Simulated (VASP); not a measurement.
Level of theory: PBEsol GGA, VASP's PBE PAW potentials (set 64) (plane waves; VASP).

The input files of a VASP run:

**POSCAR**
```
TmTe
1
    0.0000000000     3.0280000000     3.0280000000
    3.0280000000     0.0000000000     3.0280000000
    3.0280000000     3.0280000000     0.0000000000
Tm Te
1 1
Direct
  0.5000000000   0.5000000000   0.5000000000
  0.0000000000   0.0000000000   0.0000000000
```

File KPOINTS:
```
Automatic mesh
0
Gamma
9 9 9
0 0 0
```

**INCAR**
```
# general
SYSTEM  = TmTe
PREC    = Accurate
ENCUT   = 400   # plane-wave cut-off (eV)
LREAL   = .False.   # projection in real space or not
LASPH   = .True.   # aspherical one-centre terms

# electronic loop
EDIFF   = 1E-6   # SCF stop (eV)
NELM    = 100   # most electronic steps
ALGO    = Normal
LMAXMIX = 6

# smearing
ISMEAR  = 1   # Methfessel-Paxton
SIGMA   = 0.1   # width (eV)

# functional
GGA     = PS   # PBEsol

# ions
IBRION  = 2   # conjugate gradients
NSW     = 60   # most ionic steps
ISIF    = 3
EDIFFG  = -0.01   # ionic stop

# output
LWAVE   = .False.
LCHARG  = .False.
```

POTCAR, in this order: Tm_3 Te (PBE.64 set). Program: vasp_std.

Output

### OSZICAR
```
       N       E                     dE             d eps       ncg     rms          rms(c)
DAV:   1     0.440943779300E+02    0.44094E+02   -0.53742E+03   778   0.940E+02
DAV:   2    -0.695368257490E+01   -0.51048E+02   -0.47838E+02  1013   0.265E+02
DAV:   3    -0.107528265451E+02   -0.37991E+01   -0.35510E+01  1233   0.421E+01
DAV:   4    -0.108863086742E+02   -0.13348E+00   -0.13060E+00  1212   0.626E+00
DAV:   5    -0.108893389978E+02   -0.30303E-02   -0.30100E-02  1113   0.906E-01    0.176E+01
DAV:   6    -0.108588089603E+02    0.30530E-01   -0.11145E-01  1254   0.285E+00    0.109E+01
DAV:   7    -0.108725763245E+02   -0.13767E-01   -0.75448E-02  1250   0.272E+00    0.405E-01
DAV:   8    -0.108692900610E+02    0.32863E-02   -0.17816E-02  1244   0.106E+00    0.812E-02
DAV:   9    -0.108692998464E+02   -0.97854E-05   -0.45516E-04   968   0.169E-01    0.562E-02
DAV:  10    -0.108692988940E+02    0.95237E-06   -0.31313E-05  1216   0.533E-02    0.236E-02
DAV:  11    -0.108692982952E+02    0.59881E-06   -0.59778E-06  1240   0.188E-02
   1 F= -.10869298E+02 E0= -.10868814E+02  d E =-.108693E+02
       N       E                     dE             d eps       ncg     rms          rms(c)
DAV:   1    -0.110229985079E+02   -0.15370E+00   -0.31697E+00  1025   0.200E+01    0.294E+00
DAV:   2    -0.109159521498E+02    0.10705E+00   -0.11759E-01  1197   0.347E+00    0.144E+00
DAV:   3    -0.108743767399E+02    0.41575E-01   -0.10914E-01  1176   0.337E+00    0.641E-01
DAV:   4    -0.108743760089E+02    0.73101E-06   -0.11278E-03   998   0.337E-01    0.415E-01
DAV:   5    -0.108743589919E+02    0.17017E-04   -0.39151E-04  1125   0.240E-01    0.343E-02
DAV:   6    -0.108743553843E+02    0.36076E-05   -0.88613E-06   927   0.219E-02    0.152E-02
DAV:   7    -0.108743538358E+02    0.15484E-05   -0.13761E-06   720   0.123E-02    0.166E-03
DAV:   8    -0.108743537462E+02    0.89672E-07   -0.22754E-07   526   0.612E-03
   2 F= -.10874354E+02 E0= -.10874067E+02  d E =-.505545E-02
       N       E                     dE             d eps       ncg     rms          rms(c)
DAV:   1    -0.109085482060E+02   -0.34194E-01   -0.57530E-01  1076   0.843E+00    0.124E+00
DAV:   2    -0.108889470724E+02    0.19601E-01   -0.21301E-02  1182   0.148E+00    0.624E-01
DAV:   3    -0.108813986863E+02    0.75484E-02   -0.20653E-02  1179   0.145E+00    0.257E-01
DAV:   4    -0.108814010264E+02   -0.23400E-05   -0.20540E-04   969   0.138E-01    0.184E-01
DAV:   5    -0.108813942974E+02    0.67290E-05   -0.75073E-05  1042   0.101E-01    0.158E-02
DAV:   6    -0.108813944730E+02   -0.17562E-06   -0.21445E-06   853   0.117E-02
   3 F= -.10881394E+02 E0= -.10881023E+02  d E =-.120962E-01
```

File OUTCAR:
```
------------------------ aborting loop because EDIFF is reached ----------------------------------------
  FORCE on cell =-STRESS in cart. coord.  units (eV):
  Direction    XX          YY          ZZ          XY          YZ          ZX
  --------------------------------------------------------------------------------------
  Total        0.0028666      0.0028666      0.0028666     -0.0000000     -0.0000000      0.0000000
  in kB        0.0853657      0.0853657      0.0853657     -0.0000000     -0.0000000      0.0000000
  external PRESSURE =       0.0853657 kB  Pullay stress =       0.0000000 kB
  volume of cell :       53.80
      direct lattice vectors                 reciprocal lattice vectors
     0.000000000  2.996326462  2.996326462    -0.166871002  0.166871002  0.166871002
     2.996326462  0.000000000  2.996326462     0.166871002 -0.166871002  0.166871002
     2.996326462  2.996326462 -0.000000000     0.166871002  0.166871002 -0.166871002
  FREE ENERGIE OF THE ION-ELECTRON SYSTEM (eV)
  ---------------------------------------------------
  free  energy   TOTEN  =       -10.8813944730 eV

  energy  without entropy=      -10.8802806696  energy(sigma->0) =      -10.88102321

 reached required accuracy - stopping structural energy minimisation
```
(Selected blocks of OUTCAR.)

File CONTCAR:
```
TmTe
   1.00000000000000
     0.0000000000000000    2.9963264619299586    2.9963264619299586
     2.9963264619299586    0.0000000000000000    2.9963264619299586
     2.9963264619299586    2.9963264619299586   -0.0000000000000000
  Tm              Te
     1     1
Direct
     0.5000000000000000    0.5000000000000000    0.5000000000000000
     0.0000000000000000    0.0000000000000000    0.0000000000000000
```

The 4f electrons are frozen in the core of the lanthanide potential, so 4f levels, which can set the real gap, and their magnetism are missing. Energy and stress use the plane-wave basis of the starting cell.

The structure comes from a computed database's TmTe entry (Fm-3m); how it stands against other phases isn't given here. This run relaxes it. Symmetry was kept, so distortions that lower it aren't found. The electron count is odd and the run is not spin-polarised, which forces a metal.
